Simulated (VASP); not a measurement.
All values below come from LDA (Ceperley-Alder, Perdew-Zunger), VASP's LDA PAW potentials (set 64) (plane waves; VASP 6.6.1).

VASP ran on this input.

**KPOINTS**
```
Automatic mesh
0
Gamma
3 5 3
0.5 0.5 0.5
```

File POSCAR:
```
NiGe
1
    5.3296500000     0.0000000000     0.0000000000
    0.0000000000     3.4509200000     0.0000000000
    0.0000000000     0.0000000000     5.7707300000
Ni Ge
4 4
Direct
  0.5055400000   0.2500000000   0.6907300000
  0.4944600000   0.7500000000   0.3092700000
  0.9944600000   0.7500000000   0.1907300000
  0.0055400000   0.2500000000   0.8092700000
  0.6896600000   0.2500000000   0.0869800000
  0.3103400000   0.7500000000   0.9130200000
  0.8103400000   0.7500000000   0.5869800000
  0.1896600000   0.2500000000   0.4130200000
```

**INCAR**
```
SYSTEM = NiGe
PREC = Accurate; ENCUT = 300; LREAL = .FALSE.
LASPH = .TRUE.
EDIFF = 1E-6; NELM = 100; ALGO = Normal
LMAXMIX = 4
ISMEAR = -1; SIGMA = 0.05
ISPIN = 2
ISIF = 2
LWAVE = .FALSE.; LCHARG = .FALSE.; LORBIT = 11
```

POTCAR, in this order: Ni Ge_d (LDA.64 set). Program: vasp_std. The INCAR's line for the spin-polarised start is left out here.

Output

### OUTCAR
```
 ion  position               nearest neighbor table
   1  0.506  0.250  0.691-   8 2.32   6 2.39   6 2.39   7 2.44   7 2.44   5 2.49   4 2.75   4 2.75
                             2 2.80   2 2.80
   2  0.494  0.750  0.309-   7 2.32   5 2.39   5 2.39   8 2.44   8 2.44   6 2.49   3 2.75   3 2.75
                             1 2.80   1 2.80
   3  0.994  0.750  0.191-   6 2.32   8 2.39   8 2.39   5 2.44   5 2.44   7 2.49   2 2.75   2 2.75
                             4 2.80   4 2.80
   4  0.006  0.250  0.809-   5 2.32   7 2.39   7 2.39   6 2.44   6 2.44   8 2.49   1 2.75   1 2.75
                             3 2.80   3 2.80
   5  0.690  0.250  0.087-   4 2.32   2 2.39   2 2.39   3 2.44   3 2.44   1 2.49   6 2.84   6 2.84
  LATTYP: Found a simple orthorhombic cell.
 ALAT       =     3.4509200000
 B/A-ratio  =     1.5444142432
 C/A-ratio  =     1.6722294345
 Subroutine PRICEL returns:
 Original cell was already a primitive cell.
 Subroutine GETGRP returns: Found  8 space group operations
The static configuration has the point symmetry S_2 .
 The point group associated with its full space group is D_2h.
The dynamic configuration has the point symmetry S_2 .
The overall configuration has the point symmetry S_2 .
 Subroutine INISYM returns: Found  8 space group operations
 Subroutine IBZKPT returns following result:
 Found     12 irreducible k-points:

 Following reciprocal coordinates:
            Coordinates               Weight
  0.166667  0.100000  0.166667      8.000000
  0.500000  0.100000  0.166667      4.000000
  0.166667  0.300000  0.166667      8.000000
  0.500000  0.300000  0.166667      4.000000
  0.166667  0.500000  0.166667      4.000000
  0.500000  0.500000  0.166667      2.000000
  0.166667  0.100000  0.500000      4.000000
  0.500000  0.100000  0.500000      2.000000
  0.166667  0.300000  0.500000      4.000000
  0.500000  0.300000  0.500000      2.000000
  0.166667  0.500000  0.500000      2.000000
  0.500000  0.500000  0.500000      1.000000
   k-points           NKPTS =     12   k-points in BZ     NKDIM =     12   number of bands    NBANDS=     58
   number of dos      NEDOS =    301   number of ions     NIONS =      8
   total plane-waves  NPLWV =  21600
   dimension x,y,z NGX =    30 NGY =   20 NGZ =   36
   dimension x,y,z NGXF=    60 NGYF=   40 NGZF=   72
   ions per type =               4   4
   PREC   = accura    normal or accurate (medium, high low for compatibility)
   ISTART =      0    job   : 0-new  1-cont  2-samecut
   ICHARG =      2    charge: 1-file 2-atom 10-const
   ISPIN  =      2    spin polarized calculation?
   LNONCOLLINEAR =      F non collinear calculations
   LSORBIT =      F    spin-orbit coupling
   INIWAV =      1    electr: 0-lowe 1-rand  2-diag
   ENCUT  =  300.0 eV  22.05 Ry    4.70 a.u.   7.53  4.87  8.15*2*pi/ulx,y,z
   NELM   =    100;   NELMIN=  2; NELMDL= -5     # of ELM steps
   EDIFF  = 0.1E-05   stopping-criterion for ELM
   LREAL  =      F    real-space projection
   NLSPLINE    = F    spline interpolate recip. space projectors
   LMAXMIX     =    4 max onsite mixed and CHGCAR
   VOSKOWN=      0    Vosko Wilk Nusair interpolation
   EDIFFG = 0.1E-04   stopping-criterion for IOM
   NSW    =      0    number of steps for IOM
   NBLOCK =      1;   KBLOCK =      1    inner block; outer block
   IBRION =     -1    ionic relax: 0-MD 1-quasi-New 2-CG
   NFREE  =      0    steps in history (QN), initial steepest desc. (CG)
   ISIF   =      2    stress and relaxation
   ISYM   =      2    0-nonsym 1-usesym 2-fastsym
   TEIN   =    0.0    initial temperature
   TEBEG  =    0.0;   TEEND  =   0.0 temperature during run
   SMASS  =  -3.00    Nose mass-parameter (am)
   PSTRESS=    0.0 pullay stress
   NELECT =      96.0000    total number of electrons
   EFERMI =   0.00;   METHOD = LEGACY
   ISMEAR =    -1;   SIGMA  =   0.05  broadening in eV -4-tet -1-fermi 0-gaus
   IALGO  =     38    algorithm
   LDIAG  =      T    sub-space diagonalisation (order eigenvalues)
...
```

### OSZICAR
```
       N       E                     dE             d eps       ncg     rms          rms(c)
DAV:   1     0.820089233652E+03    0.82009E+03   -0.29298E+04  3168   0.314E+03
DAV:   2     0.102769275501E+03   -0.71732E+03   -0.68930E+03  2784   0.741E+02
DAV:   3    -0.461535085839E+02   -0.14892E+03   -0.14311E+03  2834   0.216E+02
DAV:   4    -0.549418205982E+02   -0.87883E+01   -0.86769E+01  3122   0.610E+01
DAV:   5    -0.551163732583E+02   -0.17455E+00   -0.17434E+00  3006   0.909E+00    0.229E+01
DAV:   6    -0.616680303611E+02   -0.65517E+01   -0.80572E+01  3120   0.881E+01    0.303E+01
DAV:   7    -0.502745329732E+02    0.11393E+02   -0.28637E+01  3006   0.597E+01    0.342E+00
DAV:   8    -0.503620322559E+02   -0.87499E-01   -0.34636E+00  3296   0.111E+01    0.341E+00
DAV:   9    -0.502603801947E+02    0.10165E+00   -0.60063E-01  3118   0.709E+00    0.516E-01
DAV:  10    -0.502595069678E+02    0.87323E-03   -0.41042E-02  2946   0.192E+00    0.287E-01
DAV:  11    -0.502589102236E+02    0.59674E-03   -0.28452E-03  3746   0.412E-01    0.149E-01
DAV:  12    -0.502589484988E+02   -0.38275E-04   -0.27347E-04  3430   0.110E-01    0.832E-02
DAV:  13    -0.502589222745E+02    0.26224E-04   -0.68155E-05  2662   0.809E-02    0.241E-02
DAV:  14    -0.502589198890E+02    0.23855E-05   -0.13253E-05  3254   0.256E-02    0.763E-03
DAV:  15    -0.502589199119E+02   -0.22917E-07   -0.21528E-06  2032   0.916E-03
   1 F= -.50258920E+02 E0= -.50246963E+02  d E =-.239136E-01  mag=     0.0001
```

### OUTCAR
```
------------------------ aborting loop because EDIFF is reached ----------------------------------------
  FORCE on cell =-STRESS in cart. coord.  units (eV):
  Direction    XX          YY          ZZ          XY          YZ          ZX
  --------------------------------------------------------------------------------------
  Total       -5.1477750     -5.0748435     -4.3461670      0.0000000      0.0000000      0.0000000
  in kB      -77.7080125    -76.6070785    -65.6073743      0.0000000      0.0000000      0.0000000
  external PRESSURE =     -73.3074884 kB  Pullay stress =       0.0000000 kB
  volume of cell :      106.14
      direct lattice vectors                 reciprocal lattice vectors
     5.329650000  0.000000000  0.000000000     0.187629582  0.000000000  0.000000000
     0.000000000  3.450920000  0.000000000     0.000000000  0.289777798  0.000000000
     0.000000000  0.000000000  5.770730000     0.000000000  0.000000000  0.173288301
 POSITION                                       TOTAL-FORCE (eV/Angst)
 -----------------------------------------------------------------------------------
      2.69435      0.86273      3.98602         0.007412      0.000000     -0.003434
      2.63530      2.58819      1.78471        -0.007412     -0.000000      0.003434
      5.30012      2.58819      1.10065        -0.007412      0.000000     -0.003434
      0.02953      0.86273      4.67008         0.007412      0.000000      0.003434
      3.67565      0.86273      0.50194         0.093746      0.000000      0.046158
      1.65400      2.58819      5.26879        -0.093746     -0.000000     -0.046158
      4.31883      2.58819      3.38730        -0.093746      0.000000      0.046158
      1.01082      0.86273      2.38343         0.093746      0.000000     -0.046158
 -----------------------------------------------------------------------------------
    total drift:                                0.000000     -0.000000      0.000000
  FREE ENERGIE OF THE ION-ELECTRON SYSTEM (eV)
  ---------------------------------------------------
  free  energy   TOTEN  =       -50.2589199119 eV

  energy  without entropy=      -50.2350062833  energy(sigma->0) =      -50.24696310

 total charge

# of ion       s       p       d       tot
------------------------------------------
    1        0.465   0.541   8.455   9.462
    2        0.465   0.541   8.455   9.462
    3        0.465   0.541   8.455   9.462
    4        0.465   0.541   8.455   9.462
    5        1.151   1.204  10.088  12.443
    6        1.151   1.204  10.088  12.443
    7        1.151   1.204  10.088  12.443
    8        1.151   1.204  10.088  12.443
--------------------------------------------------
tot          6.465   6.982  74.174  87.620

 magnetization (x)

# of ion       s       p       d       tot
------------------------------------------
    1        0.000   0.000   0.000   0.000
    2        0.000   0.000   0.000   0.000
    3        0.000   0.000   0.000   0.000
    4        0.000   0.000   0.000   0.000
    5        0.000  -0.000  -0.000  -0.000
    6        0.000  -0.000  -0.000  -0.000
    7        0.000  -0.000  -0.000  -0.000
    8        0.000  -0.000  -0.000  -0.000
--------------------------------------------------
tot          0.000  -0.000   0.000   0.000
```
(Selected blocks of OUTCAR.)

At this cut-off the stress carries a Pulay error, which pulls relaxed volumes low. The run has a spin-polarised start.

The structure comes from a computed database's NiGe entry; how it stands against other phases isn't given here. The cell was not relaxed at this level. The k-mesh is coarse (spacing up to 0.39 per Å, 2π included), so the numbers may not be converged in it. The run is one of a series of settings (ISPIN = 2, a spin-polarised start, where the base run has no spin polarisation), some of them coarse on purpose.
